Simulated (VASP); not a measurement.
A convergence study with VASP on Cu3Au (L1_2): a few settings are varied, all else stays as given below, so the limit is that of these other settings. The cell's lengths are 1 % over those of the tabulated start and one atom is moved, so it is off equilibrium.

```
CELL_PARAMETERS angstrom
      3.78750     0.00000     0.00000
      0.00000     3.78750     0.00000
      0.00000     0.00000     3.78750
ATOMIC_POSITIONS crystal
  Cu 0.00000 0.50000 0.50000
  Cu 0.50000 0.00000 0.50000
  Cu 0.50000 0.50000 0.00000
  Au 0.01600 0.00000 0.00000
```

All values below come from PBE GGA, VASP's PBE PAW potentials (set 64) (plane waves; VASP). The last row used: ADDGRID = .TRUE., 500 eV cut-off, 9×9×9 Γ-centred mesh, first-order Methfessel-Paxton smearing of 0.10 eV, potentials Cu Au.

| setting | E (eV/atom) | pressure (GPa) | plane waves |
|---|---|---|---|
| ADDGRID = unset, ENCUT = 200, PREC = Low | -2.2478 | -204.59 | 365 |
| ADDGRID = unset, ENCUT = 200, PREC = Normal | -2.2474 | -204.73 | 365 |
| ADDGRID = .TRUE., ENCUT = 200, PREC = Normal | … | … | 365 |
| ADDGRID = .TRUE., ENCUT = 200, PREC = Accurate | -2.2417 | -204.73 | 365 |
| ADDGRID = unset, ENCUT = 300, PREC = Low | -3.6511 | -2.25 | 656 |
| ADDGRID = unset, ENCUT = 300, PREC = Normal | -3.6503 | -2.30 | 656 |
| ADDGRID = .TRUE., ENCUT = 300, PREC = Normal | -3.6504 | -2.23 | 656 |
| ADDGRID = .TRUE., ENCUT = 300, PREC = Accurate | -3.6491 | -2.31 | 656 |
| ADDGRID = unset, ENCUT = 400, PREC = Low | -3.6486 | -0.86 | 1021 |
| ADDGRID = unset, ENCUT = 400, PREC = Normal | -3.6475 | … | 1021 |
| ADDGRID = .TRUE., ENCUT = 400, PREC = Normal | -3.6475 | -0.84 | 1021 |
| ADDGRID = .TRUE., ENCUT = 400, PREC = Accurate | -3.6475 | -0.84 | 1021 |
| ADDGRID = unset, ENCUT = 500, PREC = Low | -3.6478 | -0.44 | 1409 |
| ADDGRID = unset, ENCUT = 500, PREC = Normal | -3.6467 | -0.44 | 1409 |
| ADDGRID = .TRUE., ENCUT = 500, PREC = Normal | -3.6467 | -0.42 | 1409 |
| ADDGRID = .TRUE., ENCUT = 500, PREC = Accurate | -3.6467 | -0.42 | 1409 |

Q: Some entries are withheld; supply them.

A: 
- ADDGRID = unset, ENCUT = 400, PREC = Normal, pressure (GPa): -0.88
- ADDGRID = .TRUE., ENCUT = 200, PREC = Normal, E (eV/atom): -2.2480
- ADDGRID = .TRUE., ENCUT = 200, PREC = Normal, pressure (GPa): -204.53

Left out are rungs that failed or repeat a setting and relaxations that didn't move; long series are thinned to 24 rows.

The compound is Cu3Au in the L1_2 structure. The cell was not relaxed at this level, it is distorted from the ideal structure.
